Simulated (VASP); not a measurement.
These are optB86b-vdW, VASP's PBE PAW potentials (set 64) (plane waves; VASP 6.6.1) values and carry that method's errors.

A VASP calculation is set up with these files.

**INCAR**
```
AGGAC  =  0.0
ALGO  =  Normal
EDIFF  =  1E-7
EDIFFG  =  -0.01
ENCUT  =  520
GGA  =  MK
IBRION  =  2
ISIF  =  4
ISMEAR  =  0
LASPH  =  .True.
LCHARG  =  .False.
LMAXMIX  =  4
LREAL  =  .False.
LUSE_VDW  =  .True.
LWAVE  =  .False.
NELM  =  100
NSW  =  30
PARAM1  =  0.1234
PARAM2  =  1.0
PREC  =  Accurate
SIGMA  =  0.05
SYSTEM  =  PbO2
```

### KPOINTS
```
Regular mesh
0
gamma
 5 5 7
```

### POSCAR
```
PbO2
1
    5.0208860601     0.0000000000     0.0000000000
    0.0000000000     5.0208860601     0.0000000000
    0.0000000000     0.0000000000     3.4460332533
Pb O
2 4
Direct
  0.0000000000   0.0000000000   0.0000000000
  0.5000000000   0.5000000000   0.5000000000
  0.3072253487   0.3072253487   0.0000000000
  0.8072253487   0.1927746513   0.5000000000
  0.1927746513   0.8072253487   0.5000000000
  0.6927746513   0.6927746513   0.0000000000
```

POTCAR, in this order: Pb_d O (PBE.64 set). Program: vasp_std.

Output

OSZICAR:
```
       N       E                     dE             d eps       ncg     rms          rms(c)
DAV:   1     0.703298326663E+03    0.70330E+03   -0.26315E+04  1488   0.203E+03
DAV:   2     0.705433963185E+02   -0.63275E+03   -0.60970E+03  1614   0.547E+02
DAV:   3    -0.213365115987E+02   -0.91880E+02   -0.89358E+02  1939   0.227E+02
DAV:   4    -0.249732906033E+02   -0.36368E+01   -0.36260E+01  1800   0.498E+01
DAV:   5    -0.251221978763E+02   -0.14891E+00   -0.14883E+00  2024   0.942E+00    0.138E+01
DAV:   6    -0.195589962039E+02    0.55632E+01   -0.25761E+01  2317   0.560E+01    0.460E+00
DAV:   7    -0.195578735989E+02    0.11226E-02   -0.17550E+00  1810   0.108E+01    0.273E+00
DAV:   8    -0.195456024399E+02    0.12271E-01   -0.49365E-01  2335   0.664E+00    0.120E+00
DAV:   9    -0.195163203983E+02    0.29282E-01   -0.12193E-01  2463   0.424E+00    0.138E-01
DAV:  10    -0.195179756520E+02   -0.16553E-02   -0.10655E-02  1642   0.601E-01    0.990E-02
DAV:  11    -0.195179571689E+02    0.18483E-04   -0.26644E-04  2339   0.175E-01    0.406E-02
DAV:  12    -0.195179415782E+02    0.15591E-04   -0.66547E-05  2093   0.546E-02    0.902E-03
DAV:  13    -0.195179415939E+02   -0.15646E-07   -0.42214E-06  2078   0.182E-02    0.257E-03
DAV:  14    -0.195179412770E+02    0.31686E-06   -0.12442E-06  2022   0.168E-02    0.144E-03
DAV:  15    -0.195179412898E+02   -0.12830E-07   -0.14621E-07  1115   0.371E-03
   1 F= -.19517941E+02 E0= -.19517889E+02  d E =-.195179E+02
       N       E                     dE             d eps       ncg     rms          rms(c)
DAV:   1    -0.195179543786E+02   -0.13102E-04   -0.26010E-02  1502   0.993E-01    0.320E-02
DAV:   2    -0.195180174283E+02   -0.63050E-04   -0.70776E-04  1977   0.200E-01    0.193E-02
DAV:   3    -0.195180144634E+02    0.29649E-05   -0.10116E-05  1861   0.259E-02    0.114E-02
DAV:   4    -0.195180129677E+02    0.14957E-05   -0.36164E-06  2280   0.198E-02    0.148E-03
DAV:   5    -0.195180130137E+02   -0.46036E-07   -0.79019E-07  1649   0.635E-03
   2 F= -.19518013E+02 E0= -.19517960E+02  d E =-.717239E-04
```

### OUTCAR
```
------------------------ aborting loop because EDIFF is reached ----------------------------------------
  FORCE on cell =-STRESS in cart. coord.  units (eV):
  Direction    XX          YY          ZZ          XY          YZ          ZX
  --------------------------------------------------------------------------------------
  Total       -0.0067851     -0.0067851      0.0216154     -0.0000000      0.0000000      0.0000000
  in kB       -0.1251373     -0.1251373      0.3986516     -0.0000000      0.0000000      0.0000000
  external PRESSURE =       0.0494590 kB  Pullay stress =       0.0000000 kB
  volume of cell :       86.87
      direct lattice vectors                 reciprocal lattice vectors
     5.020443618 -0.000000000  0.000000000     0.199185585  0.000000000  0.000000000
    -0.000000000  5.020443618  0.000000000     0.000000000  0.199185585  0.000000000
     0.000000000  0.000000000  3.446640665     0.000000000  0.000000000  0.290137585
 POSITION                                       TOTAL-FORCE (eV/Angst)
 -----------------------------------------------------------------------------------
      5.02044      5.02044      0.00000         0.000000      0.000000     -0.000000
      2.51022      2.51022      1.72332         0.000000      0.000000     -0.000000
      1.54319      1.54319      3.44664         0.004861      0.004861      0.000000
      4.05341      0.96703      1.72332         0.004861     -0.004861     -0.000000
      0.96703      4.05341      1.72332        -0.004861      0.004861      0.000000
      3.47726      3.47726      0.00000        -0.004861     -0.004861     -0.000000
 -----------------------------------------------------------------------------------
    total drift:                                0.000000      0.000000     -0.000000
  FREE ENERGIE OF THE ION-ELECTRON SYSTEM (eV)
  ---------------------------------------------------
  free  energy   TOTEN  =       -19.5180130137 eV

  energy  without entropy=      -19.5179075382  energy(sigma->0) =      -19.51796028

 reached required accuracy - stopping structural energy minimisation
```
(Selected blocks of OUTCAR.)

**CONTCAR**
```
PbO2
   1.00000000000000
     5.0204436179490886   -0.0000000000000000    0.0000000000000000
    -0.0000000000000000    5.0204436179490886    0.0000000000000000
     0.0000000000000000    0.0000000000000000    3.4466406647814867
  Pb              O
     2     4
Direct
     1.0000000000000000    1.0000000000000000    0.0000000000000000
     0.5000000000000000    0.5000000000000000    0.5000000000000000
     0.3073809172814349    0.3073809172814349    1.0000000000000000
     0.8073809172814348    0.1926190827185652    0.5000000000000000
     0.1926190827185652    0.8073809172814348    0.5000000000000000
     0.6926190827185652    0.6926190827185652    0.0000000000000000
```

OUTCAR:
```
 val. band max:        3.7778044441   @ k =   0.0000   0.0000   0.1429

 cond. band min:       3.9030764525   @ k =   0.0000   0.0000   0.0000


 Fermi energy:         3.8474963510

 k-point     1 :       0.0000    0.0000    0.0000
  band No.  band energies     occupation
      1     -14.2055      2.00000
      2     -14.1369      2.00000
      3     -12.5164      2.00000
      4     -12.5164      2.00000
      5     -11.6568      2.00000
      6     -11.4786      2.00000
      7     -11.4421      2.00000
      8     -11.4421      2.00000
      9     -11.2873      2.00000
     10     -11.1847      2.00000
     11     -11.1531      2.00000
     12     -11.1245      2.00000
     13     -11.1245      2.00000
     14      -9.0910      2.00000
     15      -4.1673      2.00000
     16       0.5541      2.00000
     17       0.6460      2.00000
     18       0.6460      2.00000
     19       1.7209      2.00000
     20       1.8158      2.00000
     21       2.1185      2.00000
     22       3.0909      2.00000
     23       3.1945      2.00000
     24       3.1945      2.00000
     25       3.2593      2.00000
     26       3.2593      2.00000
     27       3.9031      0.11594
     28       7.7984      0.00000
     29       9.5610      0.00000
     30       9.5610      0.00000
     31      13.3509      0.00000

 k-point     2 :       0.2000    0.0000    0.0000
  band No.  band energies     occupation
      1     -14.1061      2.00000
      2     -14.0709      2.00000
      3     -12.8504      2.00000
      4     -12.7231      2.00000
      5     -11.4373      2.00000
      6     -11.4370      2.00000
      7     -11.4220      2.00000
      8     -11.3543      2.00000
      9     -11.2714      2.00000
     10     -11.1638      2.00000
     11     -11.1308      2.00000
     12     -11.1304      2.00000
     13     -11.0476      2.00000
     14      -9.2428      2.00000
     15      -3.9159      2.00000
     16      -0.4736      2.00000
     17       0.6914      2.00000
...
```

Unless said otherwise, spin-orbit coupling is left out, though it shifts the bands of the heavy elements here.

The compound is PbO2 in the rutile structure. This run relaxes the ions and the cell's shape at fixed volume. The band edges are read on the 5×5×7 mesh only, and smearing partly fills the lowest conduction band at Γ, so the small gap between them isn't converged: a denser mesh may narrow or close it. Symmetry was kept, so distortions that lower it aren't found.
